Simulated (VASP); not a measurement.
Here is a VASP 6.6.1 calculation.

File INCAR:

```
  ALGO = Normal
  EDIFF = 1E-6
  ENCUT = 520
  GGA = PE
  ISIF = 2
  ISMEAR = 0
  ISPIN = 2
  LASPH = T
  LCHARG = F
  LMAXMIX = 6
  LORBIT = 11
  LREAL = F
  LWAVE = F
  MAGMOM = -0.01 -0.01 3.93 -0.02 0.02
  NBANDS = 34
  NELM = 150
  PREC = Accurate
  SIGMA = 0.211
```

Contents of KPOINTS:

```
Automatic mesh
0
Gamma
  4 4 1
  0.5 0 0
```

POSCAR

```
NdNi2Sb2
1.0
   -5.9434900000      0.0000000000      0.0000000000
   -2.7994090000      5.3069750000      0.0000000000
    0.0000000000      0.0000000000    -10.6042280000
Sb Nd Ni
2 1 2
Direct
    0.7633350000      0.7459280000      0.9085570000
    0.5320910000      0.4845930000      0.9309150000
    0.1299040000      0.1143060000      0.9436080000
    0.1325660000      0.6599100000      0.7889270000
    0.6127200000      0.1257720000      0.7760360000
```

Potentials or basis: VASP PAW PBE potentials, release 64 (Sb, Nd, Ni).

Launch:

```console
$ cat potpaw_PBE.64/Sb/POTCAR potpaw_PBE.64/Nd/POTCAR potpaw_PBE.64/Ni/POTCAR > POTCAR
$ mpirun -np 1 vasp_std > vasp.out
```

(1) What does it give for the largest force?

(2) Predict the band gap on the k mesh.

(3) What does it give for the net moment?

(4) Predict the site moments.

Results:

(1) 3.911 eV/Å.

(2) none (metal or under the smearing width).

(3) 3.65 μB per cell.

(4) Sb -0.01; Nd +3.36; Ni -0.06, -0.04 μB.

Caveat: the magnetic or orbital state may not be the lowest; spin-orbit coupling is left out, which moves the levels of the heavy elements; without U or exact exchange the f levels are misplaced, which can close gaps and shift moments and volumes.

Timing: the PBE single point behind this (5 atoms in its input) needed 31 min of wall time on one MPI rank of Intel Xeon Platinum 8488C (Sapphire Rapids). The host was shared with other jobs, which can slow a run.
